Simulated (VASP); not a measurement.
These are PBE GGA, VASP's PBE PAW potentials (set 64) (plane waves; VASP) values and carry that method's errors.

VASP ran on this input.

KPOINTS:
```
Automatic
0
Gamma
  12 12 1
```

File POSCAR:
```
Bi2Se3 bilayer
1
    4.1902562357     0.0000000000     0.0000000000
   -2.0951281178     3.6288681707     0.0000000000
    0.0000000000     0.0000000000    34.8106601522
Bi Se
4 6
Direct
  0.3333330000   0.6666670000   0.2934770000
  0.0000000000   0.0000000000   0.5872510000
  0.0000000000   0.0000000000   0.4127490000
  0.6666670000   0.3333330000   0.7065230000
  0.0000000000   0.0000000000   0.2461790000
  0.6666670000   0.3333330000   0.3531130000
  0.3333330000   0.6666670000   0.4600470000
  0.6666670000   0.3333330000   0.5399530000
  0.3333330000   0.6666670000   0.6468870000
  0.0000000000   0.0000000000   0.7538210000
```

**INCAR**
```
NSW=50   ! most ionic steps
ENCUT=400   ! plane-wave cut-off (eV)
SYSTEM=Bi2Se3 bilayer
EDIFFG=-0.03
LCHARG=.False.
ALGO=Normal   ! blocked Davidson
NELM=100   ! most electronic steps
LMAXMIX=4
LWAVE=.True.
SIGMA=0.05   ! width (eV)
ISMEAR=0   ! Gaussian
NELMIN=4
IBRION=2   ! conjugate gradients
PREC=Normal
LREAL=.False.   ! projection in real space or not
GGA=PE
ISIF=4   ! ions and shape, fixed volume
EDIFF=1E-5   ! SCF stop (eV)
LASPH=.True.
```

POTCAR, in this order: Bi_d Se (PBE.64 set). Program: vasp_std.

The resulting files:

**OSZICAR**
```
...
DAV:  10    -0.403504916315E+02   -0.28142E-03   -0.74411E-05  1745   0.238E-02    0.567E-03
DAV:  11    -0.403506436751E+02   -0.15204E-03   -0.32996E-05  1794   0.151E-02    0.332E-03
DAV:  12    -0.403507219222E+02   -0.78247E-04   -0.16366E-05  1646   0.102E-02    0.262E-03
DAV:  13    -0.403507456712E+02   -0.23749E-04   -0.39084E-06  1489   0.561E-03    0.124E-03
DAV:  14    -0.403507533447E+02   -0.76735E-05   -0.20362E-06  1351   0.359E-03
   3 F= -.40350753E+02 E0= -.40350753E+02  d E =-.130608E+00
       N       E                     dE             d eps       ncg     rms          rms(c)
DAV:   1    -0.403470183399E+02    0.37273E-02   -0.94600E+00  2401   0.108E+01    0.326E-01
DAV:   2    -0.403723165365E+02   -0.25298E-01   -0.28356E-01  2944   0.275E+00    0.196E-01
DAV:   3    -0.403723393725E+02   -0.22836E-04   -0.67337E-03  2443   0.432E-01    0.127E-01
DAV:   4    -0.403722138546E+02    0.12552E-03   -0.75432E-04  3109   0.138E-01    0.815E-02
DAV:   5    -0.403721607871E+02    0.53067E-04   -0.19770E-04  2462   0.834E-02    0.457E-02
DAV:   6    -0.403721623567E+02   -0.15696E-05   -0.11683E-04  2655   0.712E-02    0.271E-02
DAV:   7    -0.403721693839E+02   -0.70272E-05   -0.34751E-05  2175   0.362E-02
   4 F= -.40372169E+02 E0= -.40372169E+02  d E =-.214160E-01
       N       E                     dE             d eps       ncg     rms          rms(c)
DAV:   1    -0.400966679614E+02    0.27549E+00   -0.85966E+01  2377   0.342E+01    0.107E+00
DAV:   2    -0.404021430958E+02   -0.30548E+00   -0.33300E+00  2960   0.885E+00    0.647E-01
DAV:   3    -0.404011123962E+02    0.10307E-02   -0.57751E-02  2504   0.136E+00    0.405E-01
DAV:   4    -0.403996179297E+02    0.14945E-02   -0.68230E-03  2972   0.434E-01    0.266E-01
DAV:   5    -0.403989582864E+02    0.65964E-03   -0.20565E-03  2482   0.322E-01    0.148E-01
DAV:   6    -0.403989548634E+02    0.34229E-05   -0.13541E-03  2667   0.255E-01    0.884E-02
DAV:   7    -0.403990326989E+02   -0.77835E-04   -0.38368E-04  2838   0.141E-01    0.583E-02
DAV:   8    -0.403990461598E+02   -0.13461E-04   -0.11019E-04  2405   0.636E-02    0.207E-02
DAV:   9    -0.403990535048E+02   -0.73450E-05   -0.12513E-05  1583   0.249E-02
   5 F= -.40399054E+02 E0= -.40399054E+02  d E =-.483002E-01
       N       E                     dE             d eps       ncg     rms          rms(c)
DAV:   1    -0.404141425526E+02   -0.15096E-01   -0.48332E+00  2184   0.850E+00    0.875E-01
DAV:   2    -0.404247582333E+02   -0.10616E-01   -0.25868E-01  2548   0.287E+00    0.462E-01
DAV:   3    -0.404197632271E+02    0.49950E-02   -0.84679E-03  2899   0.513E-01    0.281E-01
DAV:   4    -0.404175345163E+02    0.22287E-02   -0.51086E-03  3029   0.451E-01    0.879E-02
DAV:   5    -0.404174144797E+02    0.12004E-03   -0.17457E-03  2743   0.300E-01    0.318E-02
DAV:   6    -0.404174342055E+02   -0.19726E-04   -0.47262E-04  2566   0.124E-01    0.265E-02
DAV:   7    -0.404174390974E+02   -0.48919E-05   -0.66508E-05  2398   0.438E-02
   6 F= -.40417439E+02 E0= -.40417439E+02  d E =-.183856E-01
       N       E                     dE             d eps       ncg     rms          rms(c)
DAV:   1    -0.404181510222E+02   -0.71682E-03   -0.44087E+01  2200   0.261E+01    0.274E+00
DAV:   2    -0.405182301952E+02   -0.10008E+00   -0.23654E+00  2501   0.857E+00    0.141E+00
DAV:   3    -0.404759232170E+02    0.42307E-01   -0.81764E-02  2846   0.151E+00    0.890E-01
DAV:   4    -0.404543205225E+02    0.21603E-01   -0.47401E-02  2914   0.114E+00    0.273E-01
DAV:   5    -0.404533358259E+02    0.98470E-03   -0.14239E-02  2634   0.772E-01    0.923E-02
DAV:   6    -0.404534130244E+02   -0.77198E-04   -0.38332E-03  3007   0.421E-01    0.830E-02
DAV:   7    -0.404533803721E+02    0.32652E-04   -0.68871E-04  2657   0.140E-01    0.456E-02
DAV:   8    -0.404533460400E+02    0.34332E-04   -0.11554E-04  2217   0.846E-02    0.165E-02
DAV:   9    -0.404533773935E+02   -0.31354E-04   -0.11340E-04  2048   0.498E-02    0.146E-02
DAV:  10    -0.404534307770E+02   -0.53383E-04   -0.29465E-05  1713   0.265E-02    0.874E-03
DAV:  11    -0.404535206605E+02   -0.89883E-04   -0.19159E-05  1637   0.156E-02    0.464E-03
DAV:  12    -0.404535948023E+02   -0.74142E-04   -0.76102E-06  1424   0.112E-02    0.432E-03
DAV:  13    -0.404536650282E+02   -0.70226E-04   -0.62434E-06  1486   0.759E-03    0.285E-03
DAV:  14    -0.404536909003E+02   -0.25872E-04   -0.12764E-06  1250   0.470E-03    0.913E-04
DAV:  15    -0.404537059686E+02   -0.15068E-04   -0.93816E-07  1259   0.420E-03    0.102E-03
DAV:  16    -0.404537120847E+02   -0.61162E-05   -0.50934E-07  1154   0.299E-03
   7 F= -.40453712E+02 E0= -.40453712E+02  d E =-.546586E-01
       N       E                     dE             d eps       ncg     rms          rms(c)
DAV:   1    -0.402588172255E+02    0.19489E+00   -0.18076E+02  2272   0.549E+01    0.603E+00
DAV:   2    -0.406871184115E+02   -0.42830E+00   -0.96472E+00  2410   0.176E+01    0.287E+00
DAV:   3    -0.405343125280E+02    0.15281E+00   -0.38014E-01  2968   0.308E+00    0.192E+00
DAV:   4    -0.404397739530E+02    0.94539E-01   -0.18710E-01  2839   0.214E+00    0.555E-01
DAV:   5    -0.404374807022E+02    0.22933E-02   -0.52058E-02  2619   0.137E+00    0.179E-01
DAV:   6    -0.404375390173E+02   -0.58315E-04   -0.12564E-02  3027   0.676E-01    0.180E-01
DAV:   7    -0.404372842701E+02    0.25475E-03   -0.25137E-03  2599   0.251E-01    0.957E-02
DAV:   8    -0.404369768934E+02    0.30738E-03   -0.48708E-04  2393   0.145E-01    0.269E-02
DAV:   9    -0.404369679189E+02    0.89744E-05   -0.40932E-04  2249   0.999E-02    0.310E-02
DAV:  10    -0.404370206870E+02   -0.52768E-04   -0.96698E-05  2198   0.362E-02    0.211E-02
DAV:  11    -0.404371283656E+02   -0.10768E-03   -0.51069E-05  2063   0.414E-02    0.110E-02
DAV:  12    -0.404372689982E+02   -0.14063E-03   -0.53082E-05  1772   0.294E-02    0.977E-03
DAV:  13    -0.404373762146E+02   -0.10722E-03   -0.87404E-06  1501   0.148E-02    0.708E-03
DAV:  14    -0.404374766096E+02   -0.10040E-03   -0.61097E-06  1473   0.107E-02    0.215E-03
DAV:  15    -0.404375245108E+02   -0.47901E-04   -0.28231E-06  1378   0.785E-03    0.182E-03
DAV:  16    -0.404375495032E+02   -0.24992E-04   -0.98211E-07  1196   0.543E-03    0.151E-03
DAV:  17    -0.404375602870E+02   -0.10784E-04   -0.10139E-06  1364   0.346E-03    0.124E-03
DAV:  18    -0.404375621273E+02   -0.18403E-05   -0.21223E-07  1122   0.237E-03
   8 F= -.40437562E+02 E0= -.40437562E+02  d E =-.385086E-01
       N       E                     dE             d eps       ncg     rms          rms(c)
DAV:   1    -0.404324191540E+02    0.51411E-02   -0.67287E+01  2192   0.319E+01    0.329E+00
DAV:   2    -0.405619169231E+02   -0.12950E+00   -0.35763E+00  2538   0.111E+01    0.173E+00
DAV:   3    -0.404900675684E+02    0.71849E-01   -0.10964E-01  2676   0.171E+00    0.108E+00
DAV:   4    -0.404591535693E+02    0.30914E-01   -0.75580E-02  2563   0.125E+00    0.275E-01
DAV:   5    -0.404599266420E+02   -0.77307E-03   -0.18734E-02  2762   0.940E-01    0.123E-01
DAV:   6    -0.404602873091E+02   -0.36067E-03   -0.34728E-03  2657   0.331E-01    0.109E-01
DAV:   7    -0.404604889156E+02   -0.20161E-03   -0.57316E-04  2554   0.125E-01    0.677E-02
DAV:   8    -0.404609649226E+02   -0.47601E-03   -0.20894E-04  2206   0.984E-02    0.209E-02
DAV:   9    -0.404611406808E+02   -0.17576E-03   -0.13747E-04  2192   0.998E-02    0.181E-02
DAV:  10    -0.404614017348E+02   -0.26105E-03   -0.10638E-04  1891   0.587E-02    0.998E-03
DAV:  11    -0.404616648204E+02   -0.26309E-03   -0.75409E-05  1813   0.235E-02    0.958E-03
DAV:  12    -0.404617413785E+02   -0.76558E-04   -0.11165E-05  1601   0.110E-02    0.786E-03
DAV:  13    -0.404618175064E+02   -0.76128E-04   -0.12352E-05  1606   0.120E-02    0.164E-03
DAV:  14    -0.404618494144E+02   -0.31908E-04   -0.42429E-06  1480   0.626E-03    0.278E-03
DAV:  15    -0.404618569532E+02   -0.75388E-05   -0.95945E-07  1122   0.393E-03
   9 F= -.40461857E+02 E0= -.40461857E+02  d E =-.628034E-01
```

### OUTCAR
```
------------------------ aborting loop because EDIFF is reached ----------------------------------------
  FORCE on cell =-STRESS in cart. coord.  units (eV):
  Direction    XX          YY          ZZ          XY          YZ          ZX
  --------------------------------------------------------------------------------------
  Total        0.0527338      0.0527338      0.4490442      0.0000000     -0.0000000      0.0000000
  in kB        0.1596156      0.1596156      1.3591760      0.0000000     -0.0000000      0.0000000
  external PRESSURE =       0.5594690 kB  Pullay stress =       0.0000000 kB
  volume of cell :      529.33
      direct lattice vectors                 reciprocal lattice vectors
     4.191270164 -0.000000000 -0.000000000     0.238591158  0.137750671 -0.000000000
    -2.095635082  3.629746378  0.000000000     0.000000000  0.275501342 -0.000000000
    -0.000000000  0.000000000 34.793818643     0.000000000  0.000000000  0.028740737
 POSITION                                       TOTAL-FORCE (eV/Angst)
 -----------------------------------------------------------------------------------
     -0.00000      2.41983     10.33405         0.000000     -0.000000     -0.026291
      4.19127     -0.00000     20.57993         0.000000     -0.000000     -0.027167
     -0.00000      0.00000     14.21388        -0.000000      0.000000      0.027167
      2.09564      1.20991     24.45977        -0.000000      0.000000      0.026291
      4.19127     -0.00000      8.77702         0.000000     -0.000000     -0.021334
      2.09564      1.20991     12.27614         0.000000     -0.000000     -0.007781
     -0.00000      2.41983     15.77548         0.000000      0.000000      0.013875
      2.09564      1.20991     19.01834        -0.000000     -0.000000     -0.013875
     -0.00000      2.41983     22.51768         0.000000      0.000000      0.007781
     -2.09564      3.62975     26.01680        -0.000000      0.000000      0.021334
 -----------------------------------------------------------------------------------
    total drift:                                0.000000      0.000000      0.000000
  FREE ENERGIE OF THE ION-ELECTRON SYSTEM (eV)
  ---------------------------------------------------
  free  energy   TOTEN  =       -40.4618569532 eV

  energy  without entropy=      -40.4618569532  energy(sigma->0) =      -40.46185695

 reached required accuracy - stopping structural energy minimisation
```
(Selected blocks of OUTCAR.)

**CONTCAR**
```
Bi2Se3 bilayer
   1.00000000000000
     4.1912701639410948   -0.0000000000195165   -0.0000000000000000
    -2.0956350819374379    3.6297463784730772    0.0000000000000000
    -0.0000000000000001    0.0000000000000003   34.7938186434275067
  Bi              Se
     4     6
Direct
     0.3333330000000032    0.6666669999999968    0.2970082067144176
     1.0000000000000000    0.0000000000000000    0.5914824971291982
     0.0000000000000000    0.0000000000000000    0.4085175028708018
     0.6666669999999968    0.3333330000000032    0.7029917932855825
     1.0000000000000000    0.0000000000000000    0.2522579834478774
     0.6666669999999968    0.3333330000000032    0.3528253132278005
     0.3333330000000032    0.6666669999999968    0.4533990160979067
     0.6666669999999968    0.3333330000000032    0.5466009839020933
     0.3333330000000032    0.6666669999999968    0.6471746867721996
     0.0000000000000000    1.0000000000000000    0.7477420165521227
```

File OUTCAR:
```
 val. band max:       -0.3647907429   @ k =   0.0833  -0.0000   0.0000

 cond. band min:       0.3570539036   @ k =   0.0000   0.0000   0.0000


 Fermi energy:        -0.1139659981

 k-point     1 :       0.0000    0.0000    0.0000
  band No.  band energies     occupation
      1     -23.0031      2.00000
      2     -23.0031      2.00000
      3     -23.0031      2.00000
      4     -23.0031      2.00000
      5     -22.9983      2.00000
      6     -22.9983      2.00000
      7     -22.9926      2.00000
      8     -22.9926      2.00000
      9     -22.9926      2.00000
     10     -22.9926      2.00000
     11     -22.9883      2.00000
     12     -22.9882      2.00000
     13     -22.9868      2.00000
     14     -22.9868      2.00000
     15     -22.9867      2.00000
     16     -22.9867      2.00000
     17     -22.9765      2.00000
     18     -22.9765      2.00000
     19     -22.9765      2.00000
     20     -22.9765      2.00000
     21     -14.0008      2.00000
     22     -13.9795      2.00000
     23     -13.5148      2.00000
     24     -13.4659      2.00000
     25     -12.4131      2.00000
     26     -12.3663      2.00000
     27      -9.5849      2.00000
     28      -9.5060      2.00000
     29      -8.5026      2.00000
     30      -8.4334      2.00000
     31      -2.1622      2.00000
     32      -1.9892      2.00000
     33      -1.7155      2.00000
     34      -1.7155      2.00000
     35      -1.7020      2.00000
     36      -1.7020      2.00000
     37      -1.5087      2.00000
     38      -1.5086      2.00000
     39      -1.5071      2.00000
     40      -1.4739      2.00000
     41      -1.4739      2.00000
     42      -1.1103      2.00000
     43      -1.1103      2.00000
     44      -1.0818      2.00000
     45      -1.0818      2.00000
     46      -1.0163      2.00000
     47      -0.9620      2.00000
     48      -0.3835      2.00000
     49       0.3571      0.00000
     50       0.4474      0.00000
     51       1.6458      0.00000
...
```

Unless said otherwise, spin-orbit coupling is left out, though it shifts the bands of the heavy elements here.

The cell is a sheet with vacuum, built from Bi2Se3 (tetradymite).
